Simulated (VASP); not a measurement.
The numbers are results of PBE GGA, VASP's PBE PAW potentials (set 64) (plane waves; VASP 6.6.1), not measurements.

A VASP calculation is set up with these files.

POSCAR:
```
GeF4
1
   -2.6560000000     2.6560000000     2.6560000000
    2.6560000000    -2.6560000000     2.6560000000
    2.6560000000     2.6560000000    -2.6560000000
Ge F
1 4
Direct
  0.0000000000   0.0000000000   0.0000000000
  0.0000000000   0.6305800000   0.0000000000
  0.3694200000   0.3694200000   0.3694200000
  0.6305800000   0.0000000000   0.0000000000
  0.0000000000   0.0000000000   0.6305800000
```

File KPOINTS:
```
Automatic mesh
0
Gamma
10 10 10
0 0 0
```

**INCAR**
```
# general
SYSTEM =GeF4
PREC   =Accurate
ENCUT  =520
LREAL  =F
LASPH  =T

# electronic loop
EDIFF  =1E-6
NELM   =100
ALGO   =Normal
LMAXMIX=4

# smearing
ISMEAR =0
SIGMA  =0.05

# functional
GGA    =PE

# ions
ISIF   =2

# output
LWAVE  =F
LCHARG =F
```

POTCAR, in this order: Ge_d F (PBE.64 set). Program: vasp_std.

The run wrote:

OUTCAR:
```
 ion  position               nearest neighbor table
   1  0.000  0.000  0.000-   2 1.70   3 1.70   4 1.70   5 1.70
   2  0.000  0.631  0.000-   1 1.70
   3  0.369  0.369  0.369-   1 1.70
   4  0.631  0.000  0.000-   1 1.70
   5  0.000  0.000  0.631-   1 1.70
  LATTYP: Found a body centered cubic cell.
 ALAT       =     5.3120000000
 Subroutine PRICEL returns:
 Original cell was already a primitive cell.
 Subroutine GETGRP returns: Found 24 space group operations
The static configuration has the point symmetry T_d .
The dynamic configuration has the point symmetry T_d .
 Subroutine INISYM returns: Found 24 space group operations
 Subroutine IBZKPT returns following result:
 Found     47 irreducible k-points:

 Following reciprocal coordinates:
            Coordinates               Weight
  0.000000  0.000000  0.000000      1.000000
  0.100000  0.000000  0.000000     12.000000
  0.200000  0.000000  0.000000     12.000000
  0.300000  0.000000  0.000000     12.000000
  0.400000  0.000000  0.000000     12.000000
  0.500000  0.000000  0.000000      6.000000
...
```

### OSZICAR
```
       N       E                     dE             d eps       ncg     rms          rms(c)
DAV:   1     0.484201343004E+03    0.48420E+03   -0.23194E+04  2853   0.324E+03
DAV:   2     0.326104552103E+02   -0.45159E+03   -0.44026E+03  2844   0.841E+02
DAV:   3    -0.233118257045E+02   -0.55922E+02   -0.55745E+02  2463   0.194E+02
DAV:   4    -0.259807286906E+02   -0.26689E+01   -0.26657E+01  3068   0.474E+01
DAV:   5    -0.260351964979E+02   -0.54468E-01   -0.54448E-01  2743   0.662E+00    0.107E+01
DAV:   6    -0.233241393602E+02    0.27111E+01   -0.91027E+00  3315   0.786E+01    0.437E+00
DAV:   7    -0.232978850825E+02    0.26254E-01   -0.78647E-01  2781   0.669E+00    0.238E+00
DAV:   8    -0.232707805521E+02    0.27105E-01   -0.13766E-01  3123   0.500E+00    0.448E-01
DAV:   9    -0.232690719925E+02    0.17086E-02   -0.20665E-02  3592   0.446E+00    0.157E-01
DAV:  10    -0.232695822276E+02   -0.51024E-03   -0.36374E-03  2822   0.538E-01    0.741E-02
DAV:  11    -0.232696246598E+02   -0.42432E-04   -0.29407E-04  2699   0.226E-01    0.382E-02
DAV:  12    -0.232696290825E+02   -0.44227E-05   -0.13874E-05  3149   0.337E-02    0.199E-02
DAV:  13    -0.232696311375E+02   -0.20550E-05   -0.10476E-05  2850   0.833E-02    0.232E-03
DAV:  14    -0.232696312040E+02   -0.66570E-07   -0.45964E-07  1488   0.159E-02
   1 F= -.23269631E+02 E0= -.23269631E+02  d E =-.266436E-14
```

**OUTCAR**
```
------------------------ aborting loop because EDIFF is reached ----------------------------------------
  FORCE on cell =-STRESS in cart. coord.  units (eV):
  Direction    XX          YY          ZZ          XY          YZ          ZX
  --------------------------------------------------------------------------------------
  Total        2.0072933      2.0072933      2.0072933      0.0000000     -0.0000000      0.0000000
  in kB       42.9118486     42.9118486     42.9118486      0.0000000     -0.0000000      0.0000000
  external PRESSURE =      42.9118486 kB  Pullay stress =       0.0000000 kB
  volume of cell :       74.95
      direct lattice vectors                 reciprocal lattice vectors
    -2.656000000  2.656000000  2.656000000     0.000000000  0.188253012  0.188253012
     2.656000000 -2.656000000  2.656000000     0.188253012  0.000000000  0.188253012
     2.656000000  2.656000000 -2.656000000     0.188253012  0.188253012  0.000000000
  FREE ENERGIE OF THE ION-ELECTRON SYSTEM (eV)
  ---------------------------------------------------
  free  energy   TOTEN  =       -23.2696312040 eV

  energy  without entropy=      -23.2696312040  energy(sigma->0) =      -23.26963120
```
(Selected blocks of OUTCAR.)

The structure comes from a computed database's GeF4 entry (I-43m); how it stands against other phases isn't given here. The cell was not relaxed at this level. The run is one of a series of settings (KPOINTS 10×10×10 Γ-centred mesh against the base run), some of them coarse on purpose.
